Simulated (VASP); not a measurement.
Consider the following.

```xyz
3
Lattice="0.0000 2.9790 2.9790 2.9790 0.0000 2.9790 2.9790 2.9790 0.0000" Properties=species:S:1:pos:R:3 pbc="T T T"
Li     1.4895     1.4895     1.4895
Li     4.4685     4.4685     4.3685
Se     2.9790     5.9580     2.9790
```

These are PBEsol GGA, VASP's PBE PAW potentials (set 64) (plane waves; VASP) values and carry that method's errors. Run with 600 eV cut-off, 6×6×6 Γ-centred mesh, Gaussian smearing of 0.050 eV, potentials Li_sv Se.

Task: Estimate the energy per atom (σ→0), largest force, band gap (on the k-mesh) with the smallest direct gap where there is one.

Result: 
The band gap (on the k-mesh) is 2.74 eV and the smallest direct gap (on the k-mesh) comes out as 3.27 eV. The energy per atom (σ→0) is -3.849 eV/atom and the largest force comes out as 0.244 eV/Å.

The compound is Li2Se in the antifluorite structure. This cell was strained or had an atom moved on purpose.
